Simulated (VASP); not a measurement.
# A VASP study of AlCl2 (optPBE-vdW): structure first, properties next, part 3 of 4

Wanted: the relaxed cell of AlCl2 and its properties. The cell is generated by rule, not measured, and may not be a known phase.

VASP 6.6.1, plane waves and PAW; the level of theory is named at each step.

Still holding for the runs below: This run has no spin polarisation. Its electron count is odd, so without a moment it is a metal by construction.

So far. Step 3 (Second relaxation): It ends with a largest force of 0.009 eV/Å and a pressure of 0.02 GPa. Step 4 (Single point with fields (optPBE-vdW)): In this run the pressure is 0.02 GPa, small enough to go on. The relaxed cell has a = 5.164, c = 7.624 Å (conventional setting).

## Step 5: Band structure (optPBE-vdW)

Level of this step: optPBE-vdW; plane waves and PAW (Al, Cl); invented cell (VASP).

Levels along the symmetry lines show where the bands peak and cross; KPOINTS_OPT computes them in the converged potential.

Contents of INCAR:

```
SYSTEM = AlCl2
PREC = Accurate
ENCUT = 400
EDIFF = 1E-06
NELM = 100
ISMEAR = 0
SIGMA = 0.05
LREAL = .FALSE.
ALGO = Normal
GGA = OR
AGGAC = 0
LUSE_VDW = .TRUE.
LASPH = .TRUE.
LORBIT = 11
LWAVE = .FALSE.
LCHARG = .FALSE.
```

Contents of POSCAR:

```
AlCl2
1.0
   -2.5818537832      2.5818537832      3.8120509093
    2.5818537832     -2.5818537832      3.8120509093
    2.5818537832      2.5818537832     -3.8120509093
Al Cl
1 2
Direct
    0.5000000000      0.5000000000      0.0000000000
    0.7915376366      0.7915376366      0.0000000000
    0.2084623634      0.2084623634      0.0000000000
```

Contents of KPOINTS:

```
Automatic mesh
0
Gamma
6 6 6
0 0 0
```

Contents of KPOINTS_OPT:

```
Line mode
16
Line-mode
Reciprocal
  0.00000000   0.00000000   0.00000000 GAMMA
  0.00000000   0.00000000   0.50000000 X

  0.00000000   0.00000000   0.50000000 X
 -0.22935906   0.22935906   0.50000000 Y

 -0.22935906   0.22935906   0.50000000 Y
 -0.36467953   0.36467953   0.36467953 S

 -0.36467953   0.36467953   0.36467953 S
  0.00000000   0.00000000   0.00000000 GAMMA

  0.00000000   0.00000000   0.00000000 GAMMA
  0.50000000   0.50000000  -0.50000000 Z

  0.50000000   0.50000000  -0.50000000 Z
  0.36467953   0.63532047  -0.36467953 S1

  0.36467953   0.63532047  -0.36467953 S1
  0.00000000   0.50000000   0.00000000 N

  0.00000000   0.50000000   0.00000000 N
  0.25000000   0.25000000   0.25000000 P

  0.25000000   0.25000000   0.25000000 P
  0.50000000   0.50000000  -0.22935906 Y1

  0.50000000   0.50000000  -0.22935906 Y1
  0.50000000   0.50000000  -0.50000000 Z

  0.00000000   0.00000000   0.50000000 X
  0.25000000   0.25000000   0.25000000 P
```

The projector-augmented-wave data sets are Al and Cl (PBE family, release 64).

Started as:

```bash
> mpirun -np 1 vasp_std
```

Output:

```text
[... set-up lines as in an earlier step ...]
 entering main loop
       N       E                     dE             d eps       ncg     rms          rms(c)
[... 14 cycles as in an earlier step ...]
   1 F= -.40454807E+01 E0= -.40437346E+01  d E =-.349220E-02
 Start KPOINTS_OPT (optional k-point list driver)
k-point batch [1-30\176]
       N       E                     dE             ncg
DAV:   1    -0.209895887781E+03   -0.96952E+04      720
DAV:   2    -0.256446471634E+04   -0.23546E+04      988
DAV:   3    -0.279888323335E+04   -0.23442E+03      820
DAV:   4    -0.280224453823E+04   -0.33613E+01      936
DAV:   5    -0.280232298489E+04   -0.78447E-01      920
DAV:   6    -0.280232573082E+04   -0.27459E-02      932
DAV:   7    -0.280232584395E+04   -0.11313E-03      896
DAV:   8    -0.280232584869E+04   -0.47411E-05      756
DAV:   9    -0.280232584915E+04   -0.46463E-06      548
[...]
k-point batch [151-176\176]
       N       E                     dE             ncg
DAV:   1     0.138562185785E+04   -0.10620E+05      624
DAV:   2    -0.581634662712E+03   -0.19673E+04      888
DAV:   3    -0.774207202724E+03   -0.19257E+03      744
DAV:   4    -0.777174343306E+03   -0.29671E+01      752
DAV:   5    -0.777248120275E+03   -0.73777E-01      760
DAV:   6    -0.777250943843E+03   -0.28236E-02      788
DAV:   7    -0.777251051353E+03   -0.10751E-03      748
DAV:   8    -0.777251056654E+03   -0.53011E-05      632
DAV:   9    -0.777251057049E+03   -0.39486E-06      392
```

Wall time 2.1 min (1 MPI rank of Intel Xeon Platinum 8375C at 2.90GHz (Ice Lake), shared host); peak memory 0.46 GiB.

OUTCAR, selected parts (step 5):

```text
   NELECT =      17.0000    total number of electrons

 E-fermi :   1.4184

Total vdW correction in eV:      3.7453906

Total vdW correction in eV:      3.7453869

[... 20 parts as in an earlier step ...]

[... 2 further parts left out ...]
```

The electronic bands at the labelled points (eV, zero at the Fermi level; # counts the bands kept):

```tsv
point	#4	#5	#6	#7	#8
Γ	-4.07	-3.29	-3.29	-1.47	1.68
0.47 of the way	-4.16	-3.57	-3.22	-0.92	1.19
X	-4.36	-3.13	-2.87	-0.39	0.75
0.53 of the way	-4.18	-3.37	-2.89	-0.28	0.98
Y	-3.82	-3.81	-2.93	-0.13	1.57
0.47 of the way	-4.11	-3.54	-3.02	-0.07	2.01
S	-4.38	-3.27	-3.21	-0.05	2.25
0.53 of the way	-3.85	-3.82	-3.67	-0.82	1.39
Γ	-4.07	-3.29	-3.29	-1.47	1.68
0.47 of the way	-4.32	-3.16	-3.16	-0.12	2.40
Z	-4.40	-3.01	-3.01	0.09	3.20
0.47 of the way	-4.42	-3.07	-3.05	0.06	2.87
S1	-4.38	-3.27	-3.21	-0.05	2.25
0.47 of the way	-4.17	-3.51	-3.42	0.08	1.84
N	-3.88	-3.84	-3.74	0.32	1.64
0.47 of the way	-4.41	-3.29	-3.27	0.36	1.67
P	-4.70	-3.00	-3.00	0.42	1.70
0.53 of the way	-4.28	-3.32	-2.92	0.04	1.20
Y1	-3.82	-3.81	-2.93	-0.13	1.57
0.53 of the way	-4.38	-3.24	-2.99	0.03	2.67
Z	-4.40	-3.01	-3.01	0.09	3.20
jump to X	-4.36	-3.13	-2.87	-0.39	0.75
0.53 of the way	-4.48	-3.08	-2.91	0.05	1.06
P	-4.70	-3.00	-3.00	0.42	1.70
```

Of the projections kept (Al, Cl), the largest for each band there; the rest of the weight can lie on other orbitals:

```tsv
point	#4	#5	#6	#7	#8
Γ	Cl 1.00	Cl 0.99	Cl 0.99	Cl 0.57	Al 0.95
X	Cl 1.00	Cl 0.99	Cl 1.00	Cl 0.54	Al 0.99
Y	Cl 0.98	Cl 1.00	Cl 1.00	Cl 0.58	Al 0.78
S	Cl 0.97	Cl 1.00	Cl 1.00	Cl 0.60	Al 0.58
Γ	Cl 1.00	Cl 0.99	Cl 0.99	Cl 0.57	Al 0.95
Z	Cl 0.91	Cl 1.00	Cl 1.00	Cl 0.61	Al 0.65
```

The electronic bands as a text plot (rows in eV; labels by their first letter):

```
    3.0 |                           *****                  **
    2.6 |                          *     *
    2.1 |            ***         **       **              *
    1.7 |**         *   **   ****           *********    *      *
    1.3 |  **      *      ***                        ****      *
    0.8 |    ******                                          **
    0.4 |                           **       *********          *
    0.0 |          ******          *  *******         ******* **
   -0.5 |     *****      **       *                          *
   -0.9 |   **             **    *
   -1.3 |***                 ****
   -1.7 |
   -2.2 |
   -2.6 |
   -3.0 |   ************         *********       ****************
   -3.5 |*****    ** ***** ******         **** **     ** **
   -3.9 |***       ***   ********           ***        ***
   -4.3 |  ***************       ************  ***   **  *******
   -4.7 |**************  ********    ****  *     ****************
   -5.2 |        *               * **       *        *       * *
   -5.6 |                         *          ********           *
   -6.0 |                        **          ********           *
   -6.5 |*********        *******  **       *        **      ***
   -6.9 |         ********           *******           ******
         Γ      X   Y  S       Γ      Z  S    N    P     Y  Z|X P
```

There is no gap at this level.

Of the bands kept, 1 crosses the Fermi level on this path.

## Step 6: Density of states (optPBE-vdW)

A density of states needs more k-points than a total energy; ISMEAR = -5 takes tetrahedra, and LORBIT projects the states on the PAW spheres. The mesh is finer than in the run before.

Changes to INCAR since step 5:

```diff
@@ -5,3 +5,3 @@
 NELM = 100
-ISMEAR = 0
+ISMEAR = -5
 SIGMA = 0.05
@@ -16 +16,2 @@
 LCHARG = .FALSE.
+NEDOS = 2001
```

POSCAR is that of step 5.

Contents of KPOINTS:

```
Automatic mesh
0
Gamma
9 9 9
0 0 0
```

Started as:

```bash
> mpirun -np 1 vasp_std
```

Output:

```text
[... set-up lines as in an earlier step ...]
 entering main loop
       N       E                     dE             d eps       ncg     rms          rms(c)
DAV:   1     0.898195471784E+02    0.89820E+02   -0.56592E+03  1800   0.887E+02
DAV:   2     0.336810493928E+01   -0.86451E+02   -0.81184E+02  2732   0.174E+02
DAV:   3    -0.467985826378E+01   -0.80480E+01   -0.79901E+01  2084   0.621E+01
DAV:   4    -0.479573015007E+01   -0.11587E+00   -0.11584E+00  2276   0.916E+00
DAV:   5    -0.479834076722E+01   -0.26106E-02   -0.26116E-02  2316   0.135E+00    0.853E+00
DAV:   6    -0.412665635327E+01    0.67168E+00   -0.11261E+00  2012   0.664E+00    0.522E+00
DAV:   7    -0.404628736313E+01    0.80369E-01   -0.27425E-01  2140   0.328E+00    0.187E+00
DAV:   8    -0.404243945537E+01    0.38479E-02   -0.29083E-02  2104   0.124E+00    0.235E-01
DAV:   9    -0.404265306089E+01   -0.21361E-03   -0.37158E-03  2080   0.429E-01    0.114E-01
DAV:  10    -0.404290306705E+01   -0.25001E-03   -0.70060E-04  1964   0.203E-01    0.541E-02
DAV:  11    -0.404298998599E+01   -0.86919E-04   -0.86430E-05  2112   0.690E-02    0.221E-02
DAV:  12    -0.404301725452E+01   -0.27269E-04   -0.33287E-05  1892   0.471E-02    0.655E-03
DAV:  13    -0.404302041546E+01   -0.31609E-05   -0.49660E-06  2208   0.187E-02    0.357E-03
DAV:  14    -0.404302153573E+01   -0.11203E-05   -0.10210E-06  1324   0.792E-03    0.136E-03
DAV:  15    -0.404302168481E+01   -0.14909E-06   -0.18017E-07  1312   0.358E-03
   1 F= -.40430217E+01 E0= -.40430217E+01  d E =0.000000E+00
 -----------------------------------------------------------------------------
|                                                                             |
|           W    W    AA    RRRRR   N    N  II  N    N   GGGG   !!!           |
|           W    W   A  A   R    R  NN   N  II  NN   N  G    G  !!!           |
|           W    W  A    A  R    R  N N  N  II  N N  N  G       !!!           |
|           W WW W  AAAAAA  RRRRR   N  N N  II  N  N N  G  GGG   !            |
|           WW  WW  A    A  R   R   N   NN  II  N   NN  G    G                |
|           W    W  A    A  R    R  N    N  II  N    N   GGGG   !!!           |
|                                                                             |
|     Tetrahedron method does not include variations of the Fermi             |
|     occupations, so forces and stress will be inaccurate. We suggest        |
|     using a different smearing scheme ISMEAR = 1 or 2 for metals in         |
|     relaxations.                                                            |
|                                                                             |
 -----------------------------------------------------------------------------
```

Wall time 2 min (1 MPI rank); peak memory 0.49 GiB.

Parts of OUTCAR (step 6):

```text
   k-points           NKPTS =     75   k-points in BZ     NKDIM =     75   number of bands    NBANDS=     12

   NELECT =      17.0000    total number of electrons

 E-fermi :   1.4005

 k-point     1 :       0.0000    0.0000    0.0000
  band No.  band energies     occupation
    ...
      5      -2.6523      2.00000
      6      -2.6523      2.00000
      7      -1.8672      2.00000
      8      -1.8672      2.00000
      9      -0.0537      2.00000
     10       3.1003      0.00000
     11       3.1003      0.00000
     12       6.4888      0.00000

Total vdW correction in eV:      3.7443982

  Total       -0.0127236     -0.0127236      0.0226397      0.0000000     -0.0000000     -0.0000000
  in kB       -0.2005570     -0.2005570      0.3568616      0.0000000     -0.0000000     -0.0000000
  external PRESSURE =      -0.0147508 kB  Pullay stress =       0.0000000 kB

 POSITION                                       TOTAL-FORCE (eV/Angst)
 -----------------------------------------------------------------------------------
      0.00000      0.00000      3.81205        -0.000000     -0.000000     -0.000000
      0.00000      0.00000      6.03476         0.000000      0.000000     -0.025425
      0.00000      0.00000      1.58934         0.000000      0.000000      0.025425
 -----------------------------------------------------------------------------------
    total drift:                                0.000000     -0.000000      0.000000

  FREE ENERGIE OF THE ION-ELECTRON SYSTEM (eV)
  ---------------------------------------------------
  free  energy   TOTEN  =        -4.0430216848 eV

  energy  without entropy=       -4.0430216848  energy(sigma->0) =       -4.04302168

Total vdW correction in eV:      3.7444023

[... 6 parts as in an earlier step ...]

[... 10 further parts left out ...]
```

With tetrahedra the forces and stress of a metal are not exact derivatives of the energy.

Numbers from this step:

```yaml
scf_cycles: 15
irreducible_k_points: 75
free_energy_toten: -4.043 eV
fermi_energy: 1.401 eV
pressure: -0.001475 GPa
dos_at_the_fermi_level: 2.258 states/eV/cell
```

The density of states has structure finer than the step of the table below, so its rows give means over 0.5 eV, whole bins alone (the curve runs from -12.0 to 3.83 eV). Peaks (eV: height): total -3.98: 6.10, -3.67: 5.28, -3.19: 6.16, 0.24: 4.16; Cl p -3.98: 3.57, -3.67: 3.23, -3.15: 4.12, 0.24: 1.40; Al p -4.63: 0.168, 1.63: 0.480, 2.35: 0.596; Al s -6.10: 0.441, 0.24: 0.656.

States under -12.0 eV and over 3.8 eV are left out. Density of states against energy, zero at the Fermi level; means over each step; values in states/eV/cell:

```tsv
energy (eV)	total	Cl p	Al p	Al s
-7.5	0	0	0	0
-7.0	0.483	0.184	9.8e-4	0.0643
-6.5	2.27	0.918	0.00829	0.300
-6.0	1.29	0.512	0.00695	0.180
-5.5	1.30	0.694	0.0615	0.0318
-5.0	1.98	1.06	0.0884	0.0331
-4.5	4.67	2.55	0.106	0.00960
-4.0	4.12	2.39	0.0240	0.00148
-3.5	4.54	2.87	0.0290	5.6e-4
-3.0	3.36	2.28	0.0112	5.8e-5
-2.5	0	0	0	0
-2.0	0	0	0	0
-1.5	0.0150	0.00273	2.2e-5	0.00228
-1.0	0.256	0.0557	5.1e-4	0.0403
-0.5	0.835	0.210	0.00173	0.144
0.0	2.37	0.722	0.00430	0.402
0.5	0.537	0.181	8.2e-4	0.0863
1.0	0.547	0.0128	0.0851	6.1e-4
1.5	2.10	0.135	0.328	0.00450
2.0	2.13	0.178	0.367	0.00872
2.5	2.72	0.302	0.498	0.00594
3.0	0.488	0.0570	0.0970	3.8e-4
3.5	0	0	0	0
```

The finer mesh and the other smearing move the Fermi level by -0.02 eV from the 6×6×6 run, a small shift, which tests the Fermi level alone. Of the states within 0.3 eV of the Fermi level, the largest shares in the PAW spheres are Cl p 31 % and Al s 17 %. The rest lies in smaller channels or between the spheres.

## Step 7: Core-level energies (optPBE-vdW)

Core levels shift with the potential at each site, so they tell like atoms on unlike sites apart.

Changes to INCAR since step 6:

```diff
@@ -5,3 +5,3 @@
 NELM = 100
-ISMEAR = -5
+ISMEAR = 0
 SIGMA = 0.05
@@ -16,2 +16,2 @@
 LCHARG = .FALSE.
-NEDOS = 2001
+ICORELEVEL = 1
```

POSCAR is that of step 6.

Contents of KPOINTS:

```
Automatic mesh
0
Gamma
6 6 6
0 0 0
```

Started as:

```bash
> mpirun -np 1 vasp_std
```

Output:

```text
[... set-up lines as in an earlier step ...]
 entering main loop
       N       E                     dE             d eps       ncg     rms          rms(c)
[... 14 cycles as in an earlier step ...]
   1 F= -.40454807E+01 E0= -.40437346E+01  d E =-.349220E-02
```

Run time: 83 s. Hardware: 1 MPI rank; peak memory 0.47 GiB.

OUTCAR, selected parts (step 7):

```text
   NELECT =      17.0000    total number of electrons

 the core state eigenenergies are
   1-  1s  -1506.4001  2s   -103.3082  2p    -64.7877
   2-  1s  -2743.4479  2s   -245.1088  2p   -184.0205
   3-  1s  -2743.4479  2s   -245.1088  2p   -184.0205

 E-fermi :   1.4184

Total vdW correction in eV:      3.7453906

Total vdW correction in eV:      3.7453869

[... 19 parts as in an earlier step ...]

[... 2 further parts left out ...]
```

These are scalar-relativistic Kohn-Sham levels of the ground state, with no core hole, so they are not binding energies.

Numbers from this step:

```
SCF cycles           : 14
irreducible k-points : 30
free energy (TOTEN)  : -4.045 eV
Fermi energy         : 1.418 eV
pressure             : 0.02243 GPa
```

Kohn-Sham core levels. Core levels, by row:

```tsv
atom	shell	level below the Fermi level (eV)
Al1	1s	1508
Al1	2s	104.7
Al1	2p	66.21
Cl2	1s	2745
Cl2	2s	246.5
Cl2	2p	185.4
Cl3	1s	2745
Cl3	2s	246.5
Cl3	2p	185.4
```

Atoms of one element give levels within 0.1 eV of each other.

## Step 8: Starting orbitals for the hybrid

This step: PBE; plane waves and PAW (Al, Cl); invented cell (VASP 6.6.1).

A hybrid converges badly from random orbitals, so a cheap semilocal run writes a WAVECAR on the same mesh first.

Contents of INCAR:

```
SYSTEM = AlCl2
PREC = Accurate
ENCUT = 400
EDIFF = 1E-05
NELM = 100
ISMEAR = 0
SIGMA = 0.05
LREAL = .FALSE.
ALGO = Normal
GGA = PE
LORBIT = 11
LWAVE = .TRUE.
LCHARG = .FALSE.
```

POSCAR is that of step 7.

Contents of KPOINTS:

```
Automatic mesh
0
Gamma
4 4 4
0 0 0
```

Started as:

```bash
> mpirun -np 1 vasp_std
```

Output:

```text
[banner, memory and clock lines left out]
running    1 mpi-ranks, on    1 nodes
 distrk:  each k-point on    1 cores,    1 groups
 distr:  one band on    1 cores,    1 groups

 POSCAR found type information on POSCAR AlCl
 POSCAR found :  2 types and       3 ions
 LDA part: xc-table for (Slater+PW92), standard interpolation
 POSCAR, INCAR and KPOINTS ok, starting setup
 FFT: planning ... GRIDC
 FFT: planning ... GRID_SOFT
 FFT: planning ... GRID
 WAVECAR not read
 entering main loop
       N       E                     dE             d eps       ncg     rms          rms(c)
DAV:   1     0.843851511432E+02    0.84385E+02   -0.57231E+03   312   0.897E+02
DAV:   2    -0.107785390016E+01   -0.85463E+02   -0.78988E+02   476   0.173E+02
DAV:   3    -0.939809149571E+01   -0.83202E+01   -0.81959E+01   348   0.624E+01
DAV:   4    -0.952020513673E+01   -0.12211E+00   -0.12204E+00   396   0.938E+00
DAV:   5    -0.952280406220E+01   -0.25989E-02   -0.25986E-02   388   0.137E+00    0.901E+00
DAV:   6    -0.888109752334E+01    0.64171E+00   -0.10180E+00   356   0.634E+00    0.532E+00
DAV:   7    -0.879621583698E+01    0.84882E-01   -0.27667E-01   360   0.328E+00    0.170E+00
DAV:   8    -0.879244200689E+01    0.37738E-02   -0.30227E-02   364   0.121E+00    0.323E-01
DAV:   9    -0.879251207832E+01   -0.70071E-04   -0.32443E-03   356   0.397E-01    0.123E-01
DAV:  10    -0.879293850601E+01   -0.42643E-03   -0.62600E-04   340   0.180E-01    0.361E-02
DAV:  11    -0.879308426893E+01   -0.14576E-03   -0.17070E-04   348   0.855E-02    0.342E-02
DAV:  12    -0.879311149410E+01   -0.27225E-04   -0.31853E-05   324   0.411E-02    0.895E-03
DAV:  13    -0.879311589501E+01   -0.44009E-05   -0.75812E-06   240   0.201E-02
   1 F= -.87931159E+01 E0= -.87891143E+01  d E =-.800327E-02
 writing wavefunctions
```

The job ended after 11 s (1 MPI rank; peak memory 0.19 GiB).

OUTCAR, selected parts (step 8):

```text
   k-points           NKPTS =     13   k-points in BZ     NKDIM =     13   number of bands    NBANDS=     12

   NELECT =      17.0000    total number of electrons

 E-fermi :   1.5111

 k-point     1 :       0.0000    0.0000    0.0000
  band No.  band energies     occupation
    ...
      5      -2.5831      2.00000
      6      -2.5831      2.00000
      7      -1.7906      2.00000
      8      -1.7906      2.00000
      9       0.0466      2.00000
     10       3.1893      0.00000
     11       3.1893      0.00000
     12       6.5833      0.00000

  Total        0.3926946      0.3926946     -0.5213898      0.0000000      0.0000000      0.0000000
  in kB        6.1898990      6.1898990     -8.2184737      0.0000000      0.0000000      0.0000000
  external PRESSURE =       1.3871081 kB  Pullay stress =       0.0000000 kB

 POSITION                                       TOTAL-FORCE (eV/Angst)
 -----------------------------------------------------------------------------------
      0.00000      0.00000      3.81205         0.000000      0.000000     -0.000000
      0.00000      0.00000      6.03476         0.000000      0.000000     -0.128338
      0.00000      0.00000      1.58934        -0.000000     -0.000000      0.128338
 -----------------------------------------------------------------------------------
    total drift:                                0.000000     -0.000000      0.000000

  FREE ENERGIE OF THE ION-ELECTRON SYSTEM (eV)
  ---------------------------------------------------
  free  energy   TOTEN  =        -8.7931158950 eV

  energy  without entropy=       -8.7851126244  energy(sigma->0) =       -8.78911426

[... 6 parts as in an earlier step ...]

[... 10 further parts left out ...]
```

This step gave:

- SCF cycles: 13
- irreducible k-points: 13
- free energy (TOTEN): -8.793 eV
- energy at zero smearing: -8.789 eV
- Fermi energy: 1.511 eV
- pressure: 0.1387 GPa

Force by atom:

```tsv
atom	x (eV/Å)	y (eV/Å)	z (eV/Å)	size
Al1	0.000	0.000	0.000	0.000
Cl2	0.000	0.000	-0.128	0.128
Cl3	0.000	0.000	0.128	0.128
```

The run ends at a pressure of 0.14 GPa, with forces up to 0.13 eV/Å.

[end of part 3 of 4]

[Lines on the potential files, build, host, timing and source positions are cut from VASP's logs without a mark.]

[Logs are printed without paths, hosts, clocks, repeated set-up lines and the standing remarks that a program may print on its own settings, such as how far it seeks lower states.]

[Hosts, paths, dates, database ids (printed as entryN), source tags and the programs' standing remarks are cut or masked in the printed files.]

[A measured line is paired with the nearest computed mode of its activity, which favours agreement.]

[In band tables of VASP the shares of atoms and orbitals are scaled to a sum of 1 inside the atoms' spheres.]
